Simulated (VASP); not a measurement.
# ScAl3N4 (Pm-3m) in VASP: notebook, part 2 of 2

VASP 6.6.1. The steps go on from the part before.

### 4 Relaxation of cell and atoms, LDA

Input file INCAR:

```
PREC     = Accurate       # precision mode
ENCUT    = 600            # plane-wave cutoff, eV
EDIFF    = 1E-7           # SCF threshold, eV
ISMEAR   = 0              # smearing method
SIGMA    = 0.01           # smearing width, eV
LREAL    = F              # projectors in reciprocal space
LASPH    = T              # aspherical terms in the spheres
NELM     = 60             # most SCF steps
ALGO     = Normal         # electronic algorithm
ISIF     = 3              # what is computed and relaxed
LWAVE    = F              # write WAVECAR
LCHARG   = F              # write CHGCAR
GGA      = CA             # functional
IBRION   = 2              # ionic algorithm
NSW      = 80             # ionic steps
EDIFFG   = -0.001         # ionic threshold
```

Input file KPOINTS:

```
regular mesh
0
Gamma
  6 6 6
```

Input file POSCAR:

```
ScAl3N4
1.0
    4.1497191395      0.0000000000      0.0000000000
    0.0000000000      4.1497191395      0.0000000000
    0.0000000000      0.0000000000      4.1497191395
N Al Sc
4 3 1
Direct
    0.5000000000      0.5000000000      0.5000000000
    0.0000000000      0.0000000000      0.5000000000
    0.0000000000      0.5000000000      0.0000000000
    0.5000000000      0.0000000000      0.0000000000
    0.0000000000      0.0000000000      0.0000000000
    0.5000000000      0.5000000000      0.0000000000
    0.5000000000      0.0000000000      0.5000000000
    0.0000000000      0.5000000000      0.5000000000
```

Potentials or basis: VASP PAW LDA potentials, release 64 (N, Al, Sc_sv).

Launch:

```console
$ cat potpaw_LDA.64/N/POTCAR potpaw_LDA.64/Al/POTCAR potpaw_LDA.64/Sc_sv/POTCAR > POTCAR
$ mpirun -np 1 vasp_std > vasp.out
```

OUTCAR:

```text
PREC = Accurate
   ENCUT = 600
   EDIFF = 1E-7
   ISMEAR = 0
   LREAL = F
   LASPH = T
   NELM = 60
   ISIF = 3
   GGA = CA
   IBRION = 2
   NSW = 80
   EDIFFG = -0.001

 ion  position               nearest neighbor table
   1  0.500  0.500  0.500-   6 2.07   7 2.07   8 2.07   6 2.07   7 2.07   8 2.07
   2  0.000  0.000  0.500-   5 2.07   7 2.07   8 2.07   5 2.07   8 2.07   7 2.07
   3  0.000  0.500  0.000-   5 2.07   6 2.07   8 2.07   8 2.07   5 2.07   6 2.07
   4  0.500  0.000  0.000-   5 2.07   6 2.07   7 2.07   7 2.07   6 2.07   5 2.07
   5  0.000  0.000  0.000-   2 2.07   3 2.07   4 2.07   2 2.07   3 2.07   4 2.07   6 2.93   7 2.93
                             8 2.93   7 2.93   6 2.93   8 2.93   8 2.93   8 2.93   6 2.93   7 2.93
   6  0.500  0.500  0.000-   1 2.07   3 2.07   4 2.07   1 2.07   4 2.07   3 2.07   5 2.93   7 2.93
                             8 2.93   7 2.93   5 2.93   7 2.93   7 2.93   8 2.93   5 2.93   8 2.93
   7  0.500  0.000  0.500-   1 2.07   2 2.07   4 2.07   4 2.07   1 2.07   2 2.07   5 2.93   5 2.93
                             6 2.93   6 2.93   6 2.93   8 2.93   6 2.93   8 2.93   5 2.93   8 2.93
   8  0.000  0.500  0.500-   1 2.07   2 2.07   3 2.07   3 2.07   2 2.07   1 2.07   5 2.93   5 2.93
                             6 2.93   6 2.93   5 2.93   7 2.93   5 2.93   7 2.93   6 2.93   7 2.93

  LATTYP: Found a simple cubic cell.
 ALAT       =     4.1497191395

  Lattice vectors:

 A1 = (   4.1497191395,   0.0000000000,   0.0000000000)
 A2 = (   0.0000000000,   4.1497191395,   0.0000000000)
 A3 = (   0.0000000000,   0.0000000000,   4.1497191395)

Analysis of symmetry for initial positions (statically):
=====================================================================
 Subroutine PRICEL returns:
 Original cell was already a primitive cell.

 Routine SETGRP: Setting up the symmetry group for a
 simple cubic supercell.

 Subroutine GETGRP returns: Found 48 space group operations
 (whereof 16 operations were pure point group operations)
 out of a pool of 48 trial point group operations.

The static configuration has the point symmetry D_4h.
 The point group associated with its full space group is O_h .

Analysis of symmetry for dynamics (positions and initial velocities):
=====================================================================
 Subroutine PRICEL returns:
 Original cell was already a primitive cell.
[... 132 lines left out ...]
   EFERMI_NEDOS =   21; number of points for ismear=-14 and -15
   IALGO  =     38    algorithm
   IMIX   =      4    mixing-type and parameters
     AMIX     =   0.40;   BMIX     =  1.00
     AMIX_MAG =   1.60;   BMIX_MAG =  1.00
  volume/ion in A,a.u.               =       8.93        60.28
  Fermi-wavevector in a.u.,A,eV,Ry     =   1.349199  2.549617 24.767214  1.820339
  Thomas-Fermi vector in A             =   2.476806
   LORBIT       =      0    0 simple, 1 ext, 2 COOP (PROOUT), +10 PAW based schemes
   GGA     = CA    functional components
   LHFCALC =     F    Hartree Fock is set to
   AEXX    =    0.0000 exact exchange contribution
   IVDW    =     0    specifies the selected vdW correction
   LEPSILON=     F    determine dielectric tensor
   LRPA    =     F    only Hartree local field effects (RPA)
 conjugate gradient relaxation of ions
 non-spin polarized calculation
 Gauss-broadening in eV      SIGMA  =   0.01
  energy-cutoff  :      600.00
  volume of cell :       71.46
 maximum number of plane-waves:      2408
 NGX is ok and might be reduce to    36
   NGX = 17   NGY = 17   NGZ = 17

--------------------------------------- Ionic step        1  -------------------------------------------

 number of electron      40.0000000 magnetization

 Free energy of the ion-electron system (eV)
  ---------------------------------------------------
  ext. energy  EPLUGINS =         0.00000000
  ---------------------------------------------------
  free energy    TOTEN  =       -67.41967986 eV

  energy without entropy =      -67.41967986  energy(sigma->0) =      -67.41967986

------------------------ aborting loop because EDIFF is reached ----------------------------------------

  FORCE on cell =-STRESS in cart. coord.  units (eV):
  Direction    XX          YY          ZZ          XY          YZ          ZX
  --------------------------------------------------------------------------------------
  -------------------------------------------------------------------------------------
  Total        0.5042519      0.5042519      0.5042519      0.0000000     -0.0000000     -0.0000000
  in kB       11.3058196     11.3058196     11.3058196      0.0000000     -0.0000000     -0.0000000
  external PRESSURE =      11.3058196 kB  Pullay stress =       0.0000000 kB
[... 71 lines left out ...]
--------------------------------------- Ionic step        3  -------------------------------------------

 number of electron      39.9999999 magnetization

 Free energy of the ion-electron system (eV)
  ---------------------------------------------------
  ext. energy  EPLUGINS =         0.00000000
  ---------------------------------------------------
  free energy    TOTEN  =       -67.42080317 eV

  energy without entropy =      -67.42080317  energy(sigma->0) =      -67.42080317

 E-fermi :   9.0090     XC(G=0): -12.5403

 val. band max:        8.8206599201   @ k =   0.0000   0.0000   0.0000
 cond. band min:      10.6788131129   @ k =   0.0000   0.0000   0.0000
 fundamental gap:      1.8581531928
 Fermi energy:         9.0089680555

 k-point     1 :       0.0000    0.0000    0.0000
  band No.  band energies     occupation
      1     -37.8592      2.00000
      2     -17.1104      2.00000
      3     -17.1104      2.00000
      4     -17.1104      2.00000
      5      -7.8920      2.00000
      6      -4.7419      2.00000
[... 584 lines left out ...]
  FREE ENERGIE OF THE ION-ELECTRON SYSTEM (eV)
  ---------------------------------------------------
  free  energy   TOTEN  =       -67.4208031682 eV

  energy  without entropy=      -67.4208031682  energy(sigma->0) =      -67.42080317

 reached required accuracy - stopping structural energy minimisation
```

CONTCAR:

```text
ScAl3N4
   1.00000000000000
     4.1558677281771033   -0.0000000000000000   -0.0000000000000000
     0.0000000000000000    4.1558677281771033    0.0000000000000000
     0.0000000000000000   -0.0000000000000000    4.1558677281771033
  N               Al              Sc
     4     3     1
Direct
     0.5000000000000000    0.5000000000000000    0.5000000000000000
     0.0000000000000000    0.0000000000000000    0.5000000000000000
     0.0000000000000000    0.5000000000000000    0.0000000000000000
     0.5000000000000000    0.0000000000000000    0.0000000000000000
     0.0000000000000000    0.0000000000000000    0.0000000000000000
     0.5000000000000000    0.5000000000000000    0.0000000000000000
     0.5000000000000000    0.0000000000000000    0.5000000000000000
     0.0000000000000000    0.5000000000000000    0.5000000000000000

  0.00000000E+00  0.00000000E+00  0.00000000E+00
  0.00000000E+00  0.00000000E+00  0.00000000E+00
  0.00000000E+00  0.00000000E+00  0.00000000E+00
  0.00000000E+00  0.00000000E+00  0.00000000E+00
  0.00000000E+00  0.00000000E+00  0.00000000E+00
  0.00000000E+00  0.00000000E+00  0.00000000E+00
  0.00000000E+00  0.00000000E+00  0.00000000E+00
  0.00000000E+00  0.00000000E+00  0.00000000E+00
```

Wall time 36 s (1 thread of Intel Xeon 6975P-C (Granite Rapids), shared host); peak memory 0.2 GiB.

What came out:

| Quantity | Value |
| --- | --- |
| Free energy | -67.4208 eV |
| Relaxed volume | 8.97 Å³/atom |
| Relaxed cell | a = 4.156 Å, b = 4.156 Å, c = 4.156 Å, α = 90.00°, β = 90.00°, γ = 90.00° |
| Space group after relaxing (to 0.1 Å) | Pm-3m (No. 221) |
| Energy gained by relaxing | 0.1 meV/atom |
| Ionic steps | 3 |
| Pressure after relaxing | 0.0 GPa |
| Band gap on the k mesh | 1.86 eV |

Step by step:
| step | energy change (eV) | largest force (eV/Å) | pressure (GPa) | volume (Å³) |
| --- | --- | --- | --- | --- |
| 1 | 0.0000 | 0.0000 | 1.13 | 71.46 |
| 2 | 0.0001 | 0.0000 | -1.18 | 72.11 |
| 3 | -0.0011 | 0.0000 | -0.01 | 71.78 |

Final structure:
```
N Al Sc
1.0
     4.15587    0.00000    0.00000
     0.00000    4.15587    0.00000
     0.00000    0.00000    4.15587
N Al Sc
4 3 1
Direct
  0.50000 0.50000 0.50000
  0.00000 0.00000 0.50000
  0.00000 0.50000 0.00000
  0.50000 0.00000 0.00000
  0.00000 0.00000 0.00000
  0.50000 0.50000 0.00000
  0.50000 0.00000 0.50000
  0.00000 0.50000 0.50000
```

### 5 Relaxation of cell and atoms, LDA

This run uses another cell than the first one, of 9.02 Å³/atom.

Input file INCAR:

```
SYSTEM = ScAl3N4
  PREC = Accurate
  ENCUT = 600
  EDIFF = 1E-7
  ISMEAR = 0
  SIGMA = 0.02
  LREAL = .FALSE.
  LASPH = .TRUE.
  NELM = 60
  ALGO = Normal
  ISIF = 3
  LWAVE = .FALSE.
  LCHARG = .FALSE.
  IBRION = 2
  NSW = 100
  EDIFFG = -0.004
```

Input file KPOINTS:

```
regular mesh
0
G
  6 6 6
  0 0 0
```

POSCAR: that of step 4 with these lines changed.

```diff
@@ -2,5 +2,5 @@
 1.0
-    4.1497191395      0.0000000000      0.0000000000
-    0.0000000000      4.1497191395      0.0000000000
-    0.0000000000      0.0000000000      4.1497191395
+    4.1625000000      0.0000000000      0.0000000000
+    0.0000000000      4.1625000000      0.0000000000
+    0.0000000000      0.0000000000      4.1625000000
 N Al Sc
```

Launch:

```console
$ cat potpaw_LDA.64/N/POTCAR potpaw_LDA.64/Al/POTCAR potpaw_LDA.64/Sc_sv/POTCAR > POTCAR
$ mpirun -np 1 vasp_std > vasp.out
```

It took 36 s on 1 thread of Intel Xeon 6975P-C (Granite Rapids), shared host; peak memory 0.2 GiB.

Results (log left out):

* Free energy: -67.4217 eV
* Relaxed volume: 8.97 Å³/atom
* Relaxed cell: a = 4.156 Å, b = 4.156 Å, c = 4.156 Å, α = 90.00°, β = 90.00°, γ = 90.00°
* Space group after relaxing (to 0.1 Å): Pm-3m (No. 221)
* Energy gained by relaxing: 0.2 meV/atom
* Ionic steps: 3
* Pressure after relaxing: 0.0 GPa
* Band gap on the k mesh: 1.86 eV

Step by step:
| step | energy change (eV) | largest force (eV/Å) | pressure (GPa) | volume (Å³) |
| --- | --- | --- | --- | --- |
| 1 | 0.0000 | 0.0000 | -1.23 | 72.12 |
| 2 | 0.0002 | 0.0000 | 1.32 | 71.40 |
| 3 | -0.0013 | 0.0000 | 0.00 | 71.77 |

Final structure:
```
CELL_PARAMETERS angstrom
4.15583 0.00000 0.00000
0.00000 4.15583 0.00000
0.00000 0.00000 4.15583
ATOMIC_POSITIONS crystal
N 0.50000 0.50000 0.50000
N 0.00000 0.00000 0.50000
N 0.00000 0.50000 0.00000
N 0.50000 0.00000 0.00000
Al 0.00000 0.00000 0.00000
Al 0.50000 0.50000 0.00000
Al 0.50000 0.00000 0.50000
Sc 0.00000 0.50000 0.50000
```

Levels at points of the mesh, in eV from the valence-band top:
| k point | band 18 | band 19 | band 20 | band 21 | band 22 | band 23 |
| --- | --- | --- | --- | --- | --- | --- |
| (0.00, 0.00, 0.00) | 0.00 | 0.00 | 0.00 | 1.86 | 1.86 | 1.86 |
| (0.50, 0.00, 0.00) | -2.27 | -0.64 | -0.64 | 2.33 | 4.88 | 4.88 |
| (0.50, 0.50, 0.00) | -1.52 | -1.48 | -1.48 | 4.97 | 4.97 | 5.41 |
| (0.50, 0.50, 0.50) | -1.51 | -1.51 | -1.51 | 4.93 | 5.52 | 5.52 |

A k mesh can miss the band edges.

### 6 Overview

```csv
task,cell,cutoff (eV),smearing,gap on the mesh (eV),pressure (GPa),relaxed volume (Å³/atom)
single point,"a = 4.150 Å, 8 atoms",520,gaussian 0.02 eV,1.85,1.2,-
single point,"a = 4.150 Å, 8 atoms",520,gaussian 0.01 eV,1.85,1.2,-
relaxation of cell and atoms,"relaxed from a = 4.150 Å, 8 atoms",600,gaussian 0.01 eV,1.86,0.0,8.97
relaxation of cell and atoms,"relaxed from a = 4.162 Å, 8 atoms",600,gaussian 0.02 eV,1.86,0.0,8.97
```

Alike in all rows: level LDA; potentials or basis VASP PAW LDA potentials, release 64 (N, Al, Sc_sv); no spin polarisation; k mesh 6 × 6 × 6.

Total energies depend on the potentials used, so only differences within one code and one set of settings carry meaning.
